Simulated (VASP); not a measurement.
Computed with LDA (Ceperley-Alder, Perdew-Zunger), VASP's LDA PAW potentials (set 64) (plane waves; VASP 6.6.1).

VASP ran on this input.

### KPOINTS
```
Automatic mesh
0
Gamma
5 7 7
0 0 0
```

File POSCAR:
```
BAs
1
    4.5956564149     0.0000000000     0.0000000000
    0.0000000000     3.2548352013     0.0000000000
    0.0000000000     0.0000000000     3.4360322125
B As
2 2
Direct
  0.0000000000   0.0000000000   0.0000000000
  0.5000000000   0.5000000000   0.5000000000
  0.2500000000   0.0000000000   0.5000000000
  0.7500000000   0.5000000000   0.0000000000
```

### INCAR
```
SYSTEM = BAs
PREC = Accurate
ENCUT = 620
EDIFF = 1E-6
NELM = 100
ALGO = Normal
LREAL = .FALSE.
LASPH = .TRUE.
ISMEAR = 0
SIGMA = 0.05
LMAXMIX = 4
LWAVE = .FALSE.
LCHARG = .FALSE.
IBRION = 2
ISIF = 3
NSW = 30
EDIFFG = -0.01
LATTICE_CONSTRAINTS = .FALSE. .FALSE. .TRUE.
```

POTCAR, in this order: B As (LDA.64 set). Program: vasp_std.

The resulting files:

File OSZICAR:
```
       N       E                     dE             d eps       ncg     rms          rms(c)
DAV:   1     0.498915286538E+02    0.49892E+02   -0.78179E+03  1152   0.136E+03
DAV:   2    -0.241102298841E+02   -0.74002E+02   -0.68987E+02  1596   0.191E+02
DAV:   3    -0.273938923109E+02   -0.32837E+01   -0.32566E+01  1472   0.424E+01
DAV:   4    -0.274288865291E+02   -0.34994E-01   -0.34919E-01  1464   0.435E+00
DAV:   5    -0.274294627501E+02   -0.57622E-03   -0.57535E-03  1468   0.481E-01    0.777E+00
DAV:   6    -0.259288396475E+02    0.15006E+01   -0.28765E+00  1372   0.105E+01    0.373E+00
DAV:   7    -0.257374301282E+02    0.19141E+00   -0.48410E-01  1620   0.440E+00    0.126E+00
DAV:   8    -0.257089599297E+02    0.28470E-01   -0.44574E-02  1396   0.148E+00    0.202E-01
DAV:   9    -0.257087463123E+02    0.21362E-03   -0.20588E-03  1448   0.353E-01    0.779E-02
DAV:  10    -0.257087516169E+02   -0.53045E-05   -0.36963E-04  1408   0.113E-01    0.304E-02
DAV:  11    -0.257087458071E+02    0.58098E-05   -0.31043E-05  1460   0.439E-02    0.180E-02
DAV:  12    -0.257087454998E+02    0.30728E-06   -0.34301E-06  1344   0.115E-02
   1 F= -.25708745E+02 E0= -.25708745E+02  d E =-.257087E+02
       N       E                     dE             d eps       ncg     rms          rms(c)
DAV:   1    -0.257255467620E+02   -0.16801E-01   -0.35750E+00  1340   0.147E+01    0.915E-01
DAV:   2    -0.257168747105E+02    0.86721E-02   -0.15195E-01  1396   0.301E+00    0.514E-01
DAV:   3    -0.257066167721E+02    0.10258E-01   -0.21297E-02  1404   0.109E+00    0.992E-02
DAV:   4    -0.257066449186E+02   -0.28146E-04   -0.24193E-03  1372   0.357E-01    0.873E-02
DAV:   5    -0.257066112691E+02    0.33649E-04   -0.80253E-05  1452   0.594E-02    0.339E-02
DAV:   6    -0.257066083551E+02    0.29140E-05   -0.32190E-06  1304   0.145E-02    0.133E-02
DAV:   7    -0.257066079488E+02    0.40629E-06   -0.76243E-07   848   0.686E-03
   2 F= -.25706608E+02 E0= -.25706608E+02  d E =0.213755E-02
       N       E                     dE             d eps       ncg     rms          rms(c)
DAV:   1    -0.257373050012E+02   -0.30697E-01   -0.89996E-01  1348   0.735E+00    0.449E-01
DAV:   2    -0.257351651198E+02    0.21399E-02   -0.38808E-02  1404   0.151E+00    0.273E-01
DAV:   3    -0.257325640697E+02    0.26011E-02   -0.46470E-03  1424   0.508E-01    0.570E-02
DAV:   4    -0.257325254058E+02    0.38664E-04   -0.63404E-04  1372   0.180E-01    0.381E-02
DAV:   5    -0.257325172046E+02    0.82012E-05   -0.23022E-05  1468   0.329E-02    0.111E-02
DAV:   6    -0.257325166958E+02    0.50878E-06   -0.11182E-06   800   0.857E-03
   3 F= -.25732517E+02 E0= -.25732517E+02  d E =-.237712E-01
       N       E                     dE             d eps       ncg     rms          rms(c)
DAV:   1    -0.257325115332E+02    0.56714E-05   -0.34164E-04  1332   0.143E-01    0.911E-03
DAV:   2    -0.257325105179E+02    0.10154E-05   -0.14130E-05  1412   0.292E-02    0.546E-03
DAV:   3    -0.257325094833E+02    0.10346E-05   -0.18426E-06   888   0.104E-02    0.100E-03
DAV:   4    -0.257325094900E+02   -0.67828E-08   -0.35918E-07   644   0.456E-03
   4 F= -.25732509E+02 E0= -.25732509E+02  d E =-.237640E-01
       N       E                     dE             d eps       ncg     rms          rms(c)
DAV:   1    -0.257328752985E+02   -0.36582E-03   -0.82285E-03  1312   0.736E-01    0.530E-02
DAV:   2    -0.257327782648E+02    0.97034E-04   -0.21633E-04  1432   0.112E-01    0.331E-02
DAV:   3    -0.257327374287E+02    0.40836E-04   -0.11112E-04  1348   0.708E-02    0.898E-03
DAV:   4    -0.257327371121E+02    0.31652E-06   -0.89325E-06  1376   0.231E-02
   5 F= -.25732737E+02 E0= -.25732737E+02  d E =-.227622E-03
       N       E                     dE             d eps       ncg     rms          rms(c)
DAV:   1    -0.257327384588E+02   -0.10301E-05   -0.33491E-05  1312   0.473E-02    0.524E-03
DAV:   2    -0.257327379918E+02    0.46701E-06   -0.97442E-07   884   0.753E-03
   6 F= -.25732738E+02 E0= -.25732738E+02  d E =-.228502E-03
       N       E                     dE             d eps       ncg     rms          rms(c)
DAV:   1    -0.257327378231E+02    0.63567E-06   -0.44475E-06  1320   0.177E-02    0.134E-03
DAV:   2    -0.257327377717E+02    0.51439E-07   -0.15245E-07   616   0.287E-03
   7 F= -.25732738E+02 E0= -.25732738E+02  d E =-.228282E-03
       N       E                     dE             d eps       ncg     rms          rms(c)
DAV:   1    -0.257327452655E+02   -0.74424E-05   -0.13616E-03  1320   0.287E-01    0.168E-02
DAV:   2    -0.257327428061E+02    0.24594E-05   -0.55810E-05  1400   0.576E-02    0.975E-03
DAV:   3    -0.257327392870E+02    0.35191E-05   -0.64431E-06  1404   0.191E-02    0.198E-03
DAV:   4    -0.257327392556E+02    0.31432E-07   -0.80015E-07   716   0.660E-03
   8 F= -.25732739E+02 E0= -.25732739E+02  d E =-.148392E-05
       N       E                     dE             d eps       ncg     rms          rms(c)
DAV:   1    -0.257327494060E+02   -0.10119E-04   -0.30659E-04  1328   0.136E-01    0.795E-03
DAV:   2    -0.257327488979E+02    0.50812E-06   -0.12850E-05  1400   0.276E-02    0.476E-03
DAV:   3    -0.257327481023E+02    0.79557E-06   -0.13139E-06   792   0.900E-03
   9 F= -.25732748E+02 E0= -.25732748E+02  d E =-.103306E-04
```

### OUTCAR
```
------------------------ aborting loop because EDIFF is reached ----------------------------------------
  FORCE on cell =-STRESS in cart. coord.  units (eV):
  Direction    XX          YY          ZZ          XY          YZ          ZX
  --------------------------------------------------------------------------------------
  Total        3.5000194      4.2917689     -0.0060894      0.0000000      0.0000000      0.0000000
  in kB      110.5168493    135.5171872     -0.1922778      0.0000000      0.0000000      0.0000000
  external PRESSURE =      81.9472529 kB  Pullay stress =       0.0000000 kB
  volume of cell :       50.74
      direct lattice vectors                 reciprocal lattice vectors
     4.595656415  0.000000000  0.000000000     0.217596772  0.000000000  0.000000000
     0.000000000  3.254835201  0.000000000     0.000000000  0.307235217  0.000000000
     0.000000000  0.000000000  3.392157271     0.000000000  0.000000000  0.294797652
  FREE ENERGIE OF THE ION-ELECTRON SYSTEM (eV)
  ---------------------------------------------------
  free  energy   TOTEN  =       -25.7327481023 eV

  energy  without entropy=      -25.7327481023  energy(sigma->0) =      -25.73274810

 reached required accuracy - stopping structural energy minimisation
```
(Selected blocks of OUTCAR.)

**CONTCAR**
```
BAs
   1.00000000000000
     4.5956564148999997    0.0000000000000000    0.0000000000000000
     0.0000000000000000    3.2548352013000001    0.0000000000000000
     0.0000000000000000    0.0000000000000000    3.3921572706800580
  B               As
     2     2
Direct
     0.0024417407230329    0.0000000000000000    0.0000000000000000
     0.5024417407230328    0.5000000000000000    0.5000000000000000
     0.2475582592769671    0.0000000000000000    0.5000000000000000
     0.7475582592769672    0.5000000000000000    0.0000000000000000
```

The compound is BAs in the zinc blende structure. This cell is a film held at an in-plane strain of -3 % and -3 %. Symmetry was kept, so distortions that lower it aren't found.
